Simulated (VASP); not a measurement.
# Pd in VASP: single point with LDA

Aim: the single point of Pd with LDA.

Everything below comes from runs of VASP 6.6.1. Logs are shortened: lines on timing, memory, paths and dates and some standing lists are left out, and cuts for length are marked.

## Step 1: The slab as given

The cell holds a slab with vacuum, 1 atom: a = 2.603 Å, b = 2.603 Å, c = 14.000 Å, α = 90.00°, β = 90.00°, γ = 120.00°.

The cell was built by a generator and needn't be a form met in nature.

## Step 2: Single point, LDA, collinear spin, typed start

The input, INCAR:

```
SYSTEM = Pd
ALGO = Normal
EDIFF = 1E-6
ENCUT = 520
ISIF = 2
ISMEAR = -1
ISPIN = 2
LASPH = .True.
LCHARG = .True.
LELF = .True.
LMAXMIX = 4
LORBIT = 11
LREAL = .False.
LVHAR = .True.
LWAVE = .False.
MAGMOM = 1.786
NBANDS = 15
NELM = 150
NUPDOWN = 1.786
PREC = Accurate
SIGMA = 0.05
```

The input, KPOINTS:

```
k-points
0
Gamma
  24 24 1
  0 0 0
```

The input, POSCAR:

```
Pd
1.0
    2.6030000000      0.0000000000      0.0000000000
   -1.3015000000      2.2542640000      0.0000000000
    0.0000000000      0.0000000000     14.0000000000
Pd
1
Direct
    0.0000000000      0.0000000000      0.5000000000
```

Potentials or basis: VASP PAW LDA potentials, release 64 (Pd).

On the command line:

```bash
> cat potpaw_LDA.64/Pd/POTCAR > POTCAR
> mpirun -np 1 vasp_std > vasp.out
```

OUTCAR:

```text
SYSTEM = Pd
   EDIFF = 1E-6
   ENCUT = 520
   ISIF = 2
   ISMEAR = -1
   ISPIN = 2
   LASPH = .True.
   LORBIT = 11
   LREAL = .False.
   NELM = 150
   NUPDOWN = 1.786
   PREC = Accurate

 ion  position               nearest neighbor table
   1  0.000  0.000  0.500-

  LATTYP: Found a hexagonal cell.
 ALAT       =     2.6030000000
 C/A-ratio  =     5.3784095275

  Lattice vectors:

 A1 = (   2.6030000000,   0.0000000000,   0.0000000000)
 A2 = (  -1.3015000000,   2.2542640000,   0.0000000000)
 A3 = (   0.0000000000,   0.0000000000,  14.0000000000)

Analysis of symmetry for initial positions (statically):
=====================================================================
 Subroutine PRICEL returns:
 Original cell was already a primitive cell.

 Routine SETGRP: Setting up the symmetry group for a
 hexagonal supercell.

 Subroutine GETGRP returns: Found 24 space group operations
 (whereof 24 operations were pure point group operations)
 out of a pool of 24 trial point group operations.

The static configuration has the point symmetry D_6h.

Analysis of symmetry for dynamics (positions and initial velocities):
=====================================================================
 Subroutine PRICEL returns:
 Original cell was already a primitive cell.

 Routine SETGRP: Setting up the symmetry group for a
 hexagonal supercell.

 Subroutine GETGRP returns: Found 24 space group operations
 (whereof 24 operations were pure point group operations)
 out of a pool of 24 trial point group operations.

The dynamic configuration has the point symmetry D_6h.

Analysis of structural, dynamic, and magnetic symmetry:
=====================================================================
 Subroutine PRICEL returns:
 Original cell was already a primitive cell.

 Routine SETGRP: Setting up the symmetry group for a
 hexagonal supercell.

 Subroutine GETGRP returns: Found 24 space group operations
 (whereof 24 operations were pure point group operations)
 out of a pool of 24 trial point group operations.

The overall configuration has the point symmetry D_6h.

 Subroutine INISYM returns: Found 24 space group operations
 (whereof 24 operations are pure point group operations),
 and found     1 'primitive' translations

----------------------------------------------------------------------------------------

                                     Primitive cell

  volume of cell :      82.1499

  direct lattice vectors                    reciprocal lattice vectors
     2.603000000  0.000000000  0.000000000     0.384172109  0.221801883  0.000000000
    -1.301500000  2.254264000  0.000000000     0.000000000  0.443603766  0.000000000
     0.000000000  0.000000000 14.000000000     0.000000000  0.000000000  0.071428571

  length of vectors
     2.603000000  2.602999891 14.000000000     0.443603747  0.443603766  0.071428571

  position of ions in fractional coordinates (direct lattice)
     0.000000000  0.000000000  0.500000000

  ion indices of the primitive-cell ions
   primitive index   ion index
                 1           1

----------------------------------------------------------------------------------------

 KPOINTS: k-points

Automatic generation of k-mesh.
 Grid dimensions read from file:
 generate k-points for:   24   24    1

 Generating k-lattice:

  Cartesian coordinates                     Fractional coordinates (reciprocal lattice)
     0.016007171  0.009241745  0.000000000     0.041666667 -0.000000000  0.000000000
     0.000000000  0.018483490  0.000000000     0.000000000  0.041666667  0.000000000
     0.000000000  0.000000000  0.071428571     0.000000000  0.000000000  1.000000000

  Length of vectors
     0.018483489  0.018483490  0.071428571

  Shift w.r.t. Gamma in fractional coordinates (k-lattice)
     0.000000000  0.000000000  0.000000000

 Subroutine IBZKPT returns following result:
 ===========================================

 Found     61 irreducible k-points:

 Following reciprocal coordinates:
            Coordinates               Weight
  0.000000  0.000000  0.000000      1.000000
  0.041667  0.000000  0.000000      6.000000
  0.083333  0.000000  0.000000      6.000000
  0.125000  0.000000  0.000000      6.000000
  0.166667  0.000000  0.000000      6.000000
  0.208333  0.000000  0.000000      6.000000
[... 16 lines left out ...]
  0.416667  0.041667  0.000000     12.000000
  0.458333  0.041667  0.000000     12.000000
 [... further k-points ...]
   k-points           NKPTS =     61   k-points in BZ     NKDIM =     61   number of bands    NBANDS=     15
   number of dos      NEDOS =    301   number of ions     NIONS =      1
   total plane-waves  NPLWV =  43200
   dimension x,y,z NGX =    20 NGY =   20 NGZ =  108
   dimension x,y,z NGXF=    40 NGYF=   40 NGZF=  216
   ions per type =               1
   NGX,Y,Z   is equivalent  to a cutoff of  12.77, 12.77, 12.82 a.u.
   NGXF,Y,Z  is equivalent  to a cutoff of  25.55, 25.55, 25.65 a.u.
 SYSTEM =  Pd
   PREC   = accura    normal or accurate (medium, high low for compatibility)
   ISTART =      0    job   : 0-new  1-cont  2-samecut
   ICHARG =      2    charge: 1-file 2-atom 10-const
   ISPIN  =      2    spin polarized calculation?
   LNONCOLLINEAR =      F non collinear calculations
   LSORBIT =      F    spin-orbit coupling
   LASPH  =      T    aspherical Exc in radial PAW
   ENCUT  =  520.0 eV  38.22 Ry    6.18 a.u.   4.84  4.84 26.03*2*pi/ulx,y,z
   NELM   =    150;   NELMIN=  2; NELMDL= -5     # of ELM steps
   EDIFF  = 0.1E-05   stopping-criterion for ELM
   LREAL  =      F    real-space projection
   EDIFFG = 0.1E-04   stopping-criterion for IOM
   NSW    =      0    number of steps for IOM
   IBRION =     -1    ionic relax: 0-MD 1-quasi-New 2-CG
   NFREE  =      0    steps in history (QN), initial steepest desc. (CG)
   ISIF   =      2    stress and relaxation
   ISYM   =      2    0-nonsym 1-usesym 2-fastsym
   POTIM  = 0.5000    time-step for ionic-motion
   TEBEG  =    0.0;   TEEND  =   0.0 temperature during run
   PSTRESS=    0.0 pullay stress
   NELECT =      10.0000    total number of electrons
   NUPDOWN=       1.7860    fix difference up-down
   EMIN   =  10.00;   EMAX   =-10.00  energy-range for DOS
   EFERMI =   0.00;   METHOD = LEGACY
   ISMEAR =    -1;   SIGMA  =   0.05  broadening in eV -4-tet -1-fermi 0-gaus
   EFERMI_NEDOS =   21; number of points for ismear=-14 and -15
   IALGO  =     38    algorithm
   IMIX   =      4    mixing-type and parameters
     AMIX     =   0.40;   BMIX     =  1.00
     AMIX_MAG =   1.60;   BMIX_MAG =  1.00
  volume/ion in A,a.u.               =      82.15       554.37
  Fermi-wavevector in a.u.,A,eV,Ry     =   0.811346  1.533221  8.956464  0.658282
  Thomas-Fermi vector in A             =   1.920688
   LORBIT       =     11    0 simple, 1 ext, 2 COOP (PROOUT), +10 PAW based schemes
   GGA     = CA    functional components
   LHFCALC =     F    Hartree Fock is set to
   AEXX    =    0.0000 exact exchange contribution
   IVDW    =     0    specifies the selected vdW correction
   LEPSILON=     F    determine dielectric tensor
   LRPA    =     F    only Hartree local field effects (RPA)
 spin polarized calculation
  energy-cutoff  :      520.00
  volume of cell :       82.15
 maximum number of plane-waves:      2241
 NGX is ok and might be reduce to    20
   NGX =  9   NGY =  9   NGZ = 53

 number of electron      10.0000001 magnetization       1.7860000

 Free energy of the ion-electron system (eV)
  ---------------------------------------------------
  ext. energy  EPLUGINS =         0.00000000
  ---------------------------------------------------
  free energy    TOTEN  =        -3.48598925 eV

  energy without entropy =       -3.46081023  energy(sigma->0) =       -3.47339974

 E-fermi :  -4.8038     XC(G=0):  -3.7803

 val. band max:       -0.4559284572   @ k =   0.1667   0.0417   0.0000
 cond. band min:      -4.7983299116   @ k =   0.2083   0.1250   0.0000
 fundamental gap:     -4.3424014544
 Fermi energy:        -0.3546197489

 spin component 1

 k-point     1 :       0.0000    0.0000    0.0000
  band No.  band energies     occupation
      1     -10.0042      1.00000
      2      -7.3597      1.00000
      3      -7.3597      1.00000
      4      -6.5383      1.00000
      5      -5.1485      1.00000
      6      -5.1485      1.00000
      7      -2.3826      1.00000
      8       2.2342      0.00000
      9       3.2294      0.00000
     10       3.9536      0.00000
     11       6.5966      0.00000
     12       7.5744      0.00000
     13      11.6347      0.00000
     14      12.9541      0.00000
     15      15.0038      0.00000
[... 397 lines left out ...]
 k-point    24 :       0.4583    0.0417    0.0000
  band No.  band energies     occupation
      1      -9.6807      1.00000
      2      -8.1175      1.00000
      3      -5.7606      1.00000
      4      -5.7061      1.00000
      5      -4.2518      1.00000
      6      -0.6870      0.99871
      7       4.2060      0.00000
      8       4.8450      0.00000
      9       7.8902      0.00000
     10       8.6254      0.00000
     11       9.9701      0.00000
     12      10.3918      0.00000
     13      10.7060      0.00000
     14      11.7079      0.00000
     15      11.8311      0.00000

 [... further k-points ...]

 spin component 2

 k-point     1 :       0.0000    0.0000    0.0000
  band No.  band energies     occupation
      1      -9.2788      1.00000
      2      -6.4979      1.00000
      3      -6.4979      1.00000
      4      -5.7047      1.00000
      5      -4.2703      0.00002
      6      -4.2703      0.00002
      7      -1.6904      0.00000
      8       2.4571      0.00000
      9       3.4282      0.00000
     10       4.1273      0.00000
     11       6.8291      0.00000
     12       7.8237      0.00000
     13      11.9050      0.00000
     14      13.2358      0.00000
     15      15.7235      0.00000
[... 397 lines left out ...]
 k-point    24 :       0.4583    0.0417    0.0000
  band No.  band energies     occupation
      1      -8.8633      1.00000
      2      -7.2680      1.00000
      3      -4.8876      0.84261
      4      -4.8301      0.62858
      5      -3.3621      0.00000
      6       0.0406      0.00000
      7       4.9633      0.00000
      8       5.5451      0.00000
      9       8.4428      0.00000
     10       8.9771      0.00000
     11      10.1900      0.00000
     12      10.6032      0.00000
     13      10.8674      0.00000
     14      11.9126      0.00000
     15      12.0083      0.00000

 [... further k-points ...]
[... 5 lines left out ...]
  --------------------------------------------------------------------------------------
  -------------------------------------------------------------------------------------
  Total        0.4860946      0.4860945     -0.0062145      0.0000000     -0.0000000     -0.0000000
  in kB        9.4803503      9.4803493     -0.1212030      0.0000000     -0.0000000     -0.0000000
  external PRESSURE =       6.2798322 kB  Pullay stress =       0.0000000 kB

 VOLUME and BASIS-vectors are now :
 -----------------------------------------------------------------------------
  energy-cutoff  :      520.00
  volume of cell :       82.15
      direct lattice vectors                 reciprocal lattice vectors
     2.603000000  0.000000000  0.000000000     0.384172109  0.221801883  0.000000000
    -1.301500000  2.254264000  0.000000000     0.000000000  0.443603766  0.000000000
     0.000000000  0.000000000 14.000000000     0.000000000  0.000000000  0.071428571

 POSITION                                       TOTAL-FORCE (eV/Angst)
 -----------------------------------------------------------------------------------
      0.00000      0.00000      7.00000         0.000000      0.000000      0.000000
 -----------------------------------------------------------------------------------
    total drift:                               -0.000000      0.000000      0.000000

  FREE ENERGIE OF THE ION-ELECTRON SYSTEM (eV)
  ---------------------------------------------------
  free  energy   TOTEN  =        -3.4859892456 eV

  energy  without entropy=       -3.4608102320  energy(sigma->0) =       -3.47339974

 total charge

# of ion       s       p       d       tot
------------------------------------------
    1        0.547   0.489   8.205   9.241

 magnetization (x)

# of ion       s       p       d       tot
------------------------------------------
    1        0.153   0.236   1.136   1.525
```

It took 2.3 min on 1 thread of Intel Xeon Platinum 8124M at 3.00GHz (Skylake/Cascade Lake), shared host; peak memory 0.25 GiB.

What came out:

```
Free energy                                           : -3.4860 eV
Net moment                                            : 1.79 μB per cell
Site moments                                          : Pd +1.52 μB
Valence electrons inside the program's atomic spheres : Pd 9.24
```

Caveat: the total moment is fixed, so each spin has its own Fermi level.
